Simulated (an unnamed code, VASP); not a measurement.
# Cross-check of InS (In2S2 5 layers, AB) between VASP and the unnamed code

Aim: how closely do two programs agree when they are given the same cell, functional and k mesh? Of the first pair: The structure shown is the start of the unnamed-code relaxation below; VASP solves that cell, so the two are compared at the walk's first step.

Program: the unnamed code. Level of theory: plane waves, with VASP 6.6.1 beside it; PBE with D3(BJ). Results are calculated unless marked as measured.

### 1. The starting structure

The cell holds 20 atoms: 10 S and 10 In. Its edges and angles: a = 3.900 Å, b = 3.900 Å, c = 105.163 Å, α = 90.0°, β = 90.0°, γ = 120.0°. Vacuum lies along c.

### 2. The unnamed code: relaxation, PBE with D3(BJ)

The unnamed code runs on its default PAW (the set named soft_2) files.

The two programs are compared at the cell with which this relaxation starts, whose forces are those of its first step.

input.yaml

```yaml
crystal:
  lattice:
    - [3.9, 0.0, 0.0]
    - [-1.95, 3.3774990748, 0.0]
    - [0.0, 0.0, 105.1627804878]
  atoms:
    - { symbol: S, position: [0.3333333333, 0.6666666667, 0.3237837555] }
    - { symbol: In, position: [0.0, 0.0, 0.334113247] }
    - { symbol: In, position: [0.0, 0.0, 0.3611189993] }
    - { symbol: S, position: [0.3333333333, 0.6666666667, 0.3714484908] }
    - { symbol: S, position: [0.6666666667, 0.3333333333, 0.3999756939] }
    - { symbol: In, position: [0.3333333333, 0.6666666667, 0.4103051854] }
    - { symbol: In, position: [0.3333333333, 0.6666666667, 0.4373109377] }
    - { symbol: S, position: [0.6666666667, 0.3333333333, 0.4476404292] }
    - { symbol: S, position: [0.3333333333, 0.6666666667, 0.4761676323] }
    - { symbol: In, position: [0.0, 0.0, 0.4864971239] }
    - { symbol: In, position: [0.0, 0.0, 0.5135028761] }
    - { symbol: S, position: [0.3333333333, 0.6666666667, 0.5238323677] }
    - { symbol: S, position: [0.6666666667, 0.3333333333, 0.5523595708] }
    - { symbol: In, position: [0.3333333333, 0.6666666667, 0.5626890623] }
    - { symbol: In, position: [0.3333333333, 0.6666666667, 0.5896948146] }
    - { symbol: S, position: [0.6666666667, 0.3333333333, 0.6000243061] }
    - { symbol: S, position: [0.3333333333, 0.6666666667, 0.6285515092] }
    - { symbol: In, position: [0.0, 0.0, 0.6388810007] }
    - { symbol: In, position: [0.0, 0.0, 0.665886753] }
    - { symbol: S, position: [0.3333333333, 0.6666666667, 0.6762162445] }
  periodic: [true, true, false]
kpoints:
  mp_grid: { grid: [12, 12, 1] }
hamiltonian:
  xc: pbe
  dispersion: d3bj
scf:
  occupations: { method: fermi_dirac, width: 0.05 }
  convergence: { dr2_threshold: 1.0e-09 }
relax:
  f_tol: 0.004
  max_steps: 90
  cell: {}
output:
  write_potential: true
  write_density: true
  volumetric_format: npy
```

Run with:

```sh
> dft run input.yaml --threads 4 --pin off --max-ram 16384MiB --backend cpu --events-out ev --progress --plain --runs-dir out
```

Numbers of over 12 decimals in the logs are rounded to 6 here.

What it wrote:

```text
Warning: relax.cell: scf.convergence.dr2_threshold = 1e-9 eV is looser than the 9.02973140352e-11 eV advised for a relaxation that steers and ends on the stress (1e-10 eV for each atom of the cell: 20, times the square of relax.cell.stress_2d_tol = 0.05 N/m over 47.1 Å (the atoms' height at the walk's start and 5 Å past either face), 1.062e-2 GPa, over a crystal's default 0.05). What an SCF threshold leaves in a stress goes as its square root, and in the free energy as the threshold itself, and one threshold admits the most on a small cell: [figures from the program's tests cut] Set scf.convergence.dr2_threshold to 9.02973140352e-11 eV or tighter. [rest of the remark cut]
Engine: dft, aarch64-unknown-linux-gnu
Pseudopotentials: kind: paw
Pseudopotential: S, paw, valence charge 6, recommended cutoff 420 eV (normal), S.paw
Pseudopotential: In, paw, valence charge 13, recommended cutoff 420 eV (normal), In.paw
Functional definition: PBE
  parameter kappa = 0.804
  parameter beta = 0.066725
  exchange = pbe_x(kappa = kappa, mu = beta*pi^2/3)
  correlation = pbe_c(beta = beta)
Crystal: 20 atoms, lattice volume = 1385.230 Å³
Basis set: ecut = 420 eV, 27411 PW (Γ), exchange–correlation on 54×54×1440 points (8 copies of the dense FFT grid, shifted against one another)
Bands: 115, of which v1, the nominal top of the filled ones, is band 95 counted from 1 (94 counted from 0)
Symmetry: 12 space group operations
Space group: P-6m2 (ITA 187), of the structure as read, at distance tolerance 1.1e-4 Å
k-points: 19 of 144 (time reversal used)
Non-local potential: S, projectors of the file, l = 0: 2, l = 1: 2, l = 2: 2
Non-local potential: In, projectors of the file, l = 0: 2, l = 1: 2, l = 2: 2, l = 3: 2
PAW form: soft (Blöchl's): semilocal exchange-correlation on the pseudo side does not see the compensation charge
PAW one-centre angular grid: S, 110 points (default); XC on 64 Gauss nodes
PAW one-centre angular grid: In, 590 points (default); XC on 64 Gauss nodes
Initial density: superposition of atomic densities (neutral atoms: chi_scale 0, normalization atom), corrected by the library's trained network
Initial wavefunctions: pseudopotential atomic-orbital guess
Functional: x = pbe(κ = 0.804, μ = 0.219515), c = pbe(β = 0.066725)
SCF iter   1: F=—  HF=-65014.547661 eV  |F-HF|=—  |Δ(HF+E_count)|=         —  Δρ=1.10e-3  dr2=5.00e-2  ethr=1.77e-3  ⟨swp⟩=11.3  Hψ=13236  notcnv=0  defer=51
preconditioner: auto → Resta (q_TF=auto, 1.959 Å⁻¹)  ε∞=2.0  [insulator: Δε(μ)=0.749 eV  Ē_g=13.500 eV  σ=0.050 eV  W_gap=1.00  n_scr=190 (ndim 8)  ℏωp=13.8 eV  f_vac=0.616  D(μ)=0.00/eV (n_scr^D=0)  ε∞_Penn≈2.0  vacuum switching on, ρ_ref=1.3e-2 e/Å³]
SCF iter   2: F=—  HF=-65014.539857 eV  |F-HF|=—  |Δ(HF+E_count)|=   7.80e-3  Δρ=4.59e-4  dr2=2.15e-2  ethr=2.63e-5  ⟨swp⟩=3.4  Hψ=5163  notcnv=0  defer=195
SCF iter   3: F=—  HF=-65014.538290 eV  |F-HF|=—  |Δ(HF+E_count)|=   1.57e-3  Δρ=2.86e-4  dr2=5.35e-3  ethr=1.13e-5  ⟨swp⟩=2.2  Hψ=2665  notcnv=0  defer=195
SCF iter   4: F=—  HF=-65014.538428 eV  |F-HF|=—  |Δ(HF+E_count)|=   1.38e-4  Δρ=1.64e-4  dr2=3.76e-4  ethr=2.81e-6  ⟨swp⟩=2.6  Hψ=2547  notcnv=0  defer=195
SCF iter   5: F=—  HF=-65014.539128 eV  |F-HF|=—  |Δ(HF+E_count)|=   7.00e-4  Δρ=6.89e-5  dr2=1.90e-4  ethr=1.98e-7  ⟨swp⟩=3.0  Hψ=4238  notcnv=0  defer=195
SCF iter   6: F=—  HF=-65014.539231 eV  |F-HF|=—  |Δ(HF+E_count)|=   1.03e-4  Δρ=3.61e-5  dr2=6.16e-5  ethr=9.99e-8  ⟨swp⟩=2.6  Hψ=3488  notcnv=0  defer=195
SCF iter   7: F=—  HF=-65014.539057 eV  |F-HF|=—  |Δ(HF+E_count)|=   1.74e-4  Δρ=1.46e-5  dr2=5.54e-6  ethr=3.24e-8  ⟨swp⟩=3.1  Hψ=4003  notcnv=0  defer=195
SCF iter   8: F=—  HF=-65014.539319 eV  |F-HF|=—  |Δ(HF+E_count)|=   2.62e-4  Δρ=6.37e-6  dr2=9.32e-7  ethr=2.91e-9  ⟨swp⟩=2.2  Hψ=3803  notcnv=0  defer=195
SCF iter   9: F=—  HF=-65014.539319 eV  |F-HF|=—  |Δ(HF+E_count)|=   7.58e-7  Δρ=2.30e-6  dr2=1.91e-7  ethr=4.90e-10  ⟨swp⟩=2.8  Hψ=4261  notcnv=0  defer=195
SCF iter  10: F=—  HF=-65014.539319 eV  |F-HF|=—  |Δ(HF+E_count)|=   2.35e-8  Δρ=6.68e-7  dr2=1.08e-8  ethr=1.01e-10  ⟨swp⟩=2.9  Hψ=4678  notcnv=0  defer=195
SCF iter  11: F=-65014.539319 eV  HF=-65014.539319 eV  |F-HF|=2.09e-9  |Δ(HF+E_count)|=   1.54e-8  Δρ=1.91e-7  dr2=7.00e-10  ethr=1.00e-12  ⟨swp⟩=9.1  Hψ=18838  notcnv=0
SCF 1 converged in 11 iterations: F = -65014.539319 eV  dr2 = 7.00e-10
[...]
E_local      = -3265154.788772  (includes V_loc(G=0)·N_el)
  E_nonlocal   = 3961.974677
  E_hartree    = 1629833.128972
  E_xc         = -3118.749701
  E_vxc        = -1860.349152  (∫ρ·V_xc dr)
  E_paw        = -47559.143860  (= ΣΔE_a)
  E_vpaw       = -3093.600737  (= ΣTr[D̂ρ^β])
  E_aug_tail   = 0.000276  (compensation charges beyond the density's cutoff)
  E_ewald      = 1613535.823872
  E_disp       = -5.340665  (pairwise vdW)
  E_smearing   = -0.000003  (= −TS)
  E_closure    = -0.000000  (closes the sum)
  Σ components = -65014.821312   (vs F -65014.821312, Δ=0.00e0)
--- Forces (eV/Å), atoms counted from 1 ---
  atom   1  S      0.00000000     0.00000000     0.00029920
  atom   2  In    -0.00000000    -0.00000000    -0.00134221
  atom   3  In    -0.00000000    -0.00000000     0.00103070
  atom   4  S      0.00000000     0.00000000     0.00004619
  atom   5  S      0.00000000     0.00000000    -0.00001698
  atom   6  In    -0.00000000    -0.00000000    -0.00082934
  atom   7  In     0.00000000    -0.00000000     0.00120217
  atom   8  S      0.00000000     0.00000000     0.00014026
  atom   9  S      0.00000000     0.00000000     0.00018593
  atom  10  In     0.00000000    -0.00000000    -0.00094928
  atom  11  In     0.00000000    -0.00000000     0.00094928
  atom  12  S      0.00000000     0.00000000    -0.00018593
  atom  13  S      0.00000000     0.00000000    -0.00014026
  atom  14  In     0.00000000    -0.00000000    -0.00120217
  atom  15  In     0.00000000    -0.00000000     0.00082934
  atom  16  S      0.00000000     0.00000000     0.00001698
  atom  17  S      0.00000000     0.00000000    -0.00004619
  atom  18  In    -0.00000000    -0.00000000    -0.00103070
  atom  19  In    -0.00000000    -0.00000000     0.00134221
  atom  20  S      0.00000000     0.00000000    -0.00029920
  max |Σ_I F_I| component: 3.89e-16 eV/Å
--- 2D stress c σ (N/m, compression-positive) ---
       -0.033697       0.000000       0.000000
        0.000000      -0.033697       0.000000
        0.000000       0.000000       0.000000
  P = ½ c Tr σ = -0.0337 N/m
--- Band table (eV; the first three rows and the last of 19) ---
  k-point 0: bands = [... 91 lower, -6.8023, -6.5056, -6.1350, -5.8327, -4.8784, -4.6505, -4.3970, -4.1064, ... 16 higher]
  k-point 1: bands = [... 91 lower, -6.6206, -6.3665, -6.0667, -5.8374, -4.4906, -4.3344, -4.1451, -3.9059, ... 16 higher]
  k-point 2: bands = [... 91 lower, -6.5102, -6.3044, -6.0983, -5.9617, -3.8590, -3.7863, -3.6989, -3.5673, ... 16 higher]
  k-point 18: bands = [... 91 lower, -7.3088, -7.3083, -7.1574, -7.1129, -3.7643, -3.7125, -3.6818, -3.6636, ... 16 higher]
  the weakly bound empty levels are not read free of the cell's end (no_gap_told)
--- Relaxed structure (8 steps of the walk, 8 accepted, 1 SCFs on fresh bases) ---
  F+E_penalty+E_count = -65014.82131162 eV   max|allowed force component| = 1.342e-3 eV/Å   (the final SCF, on the basis selected at the relaxed cell)
  cell:  # Å, volume = 1371.5683 Å³
    - [3.880721, 0, 0.0]
    - [-1.940360, 3.360803, 0.0]
    - [0.0, 0.0, 105.1627804878]
  atoms:
    - { symbol: S, position: [0.333333, 0.666667, 0.322460] }
    - { symbol: In, position: [-1.4802973661453364e-17, -3.145631903018445e-17, 0.333777] }
    - { symbol: In, position: [-1.4802973661453327e-17, -3.145631903018445e-17, 0.360382] }
    - { symbol: S, position: [0.333333, 0.666667, 0.371628] }
    - { symbol: S, position: [0.666667, 0.333333, 0.399022] }
    - { symbol: In, position: [0.333333, 0.666667, 0.410266] }
    - { symbol: In, position: [0.333333, 0.666667, 0.436857] }
    - { symbol: S, position: [0.666667, 0.333333, 0.448102] }
    - { symbol: S, position: [0.333333, 0.666667, 0.475465] }
    - { symbol: In, position: [-1.4802973661453318e-17, -3.145631903018445e-17, 0.486704] }
    - { symbol: In, position: [-1.4802973661453315e-17, -3.1456319030184443e-17, 0.513296] }
    - { symbol: S, position: [0.333333, 0.666667, 0.524535] }
    - { symbol: S, position: [0.666667, 0.333333, 0.551898] }
    - { symbol: In, position: [0.333333, 0.666667, 0.563143] }
    - { symbol: In, position: [0.333333, 0.666667, 0.589734] }
    - { symbol: S, position: [0.666667, 0.333333, 0.600978] }
    - { symbol: S, position: [0.333333, 0.666667, 0.628372] }
    - { symbol: In, position: [-1.4802973661453324e-17, -3.145631903018445e-17, 0.639618] }
    - { symbol: In, position: [-1.4802973661453364e-17, -3.145631903018445e-17, 0.666223] }
    - { symbol: S, position: [0.333333, 0.666667, 0.677540] }
```

The job ended after 36 min (4 threads of Arm Neoverse N1, shared host; peak memory 4.7 GiB).

(Part 1 of 2 ends here.)

[Lines on the potential files, build, host, timing and source positions are cut from VASP's logs without a mark.]

[Logs are printed without paths, hosts, clocks, repeated set-up lines and the standing remarks that a program may print on its own settings, such as how far it seeks lower states.]

[Hosts, paths, dates, database ids (printed as entryN), source tags and the programs' standing remarks are cut or masked in the printed files.]

[VASP runs that did not converge can be left out without a line of their own.]
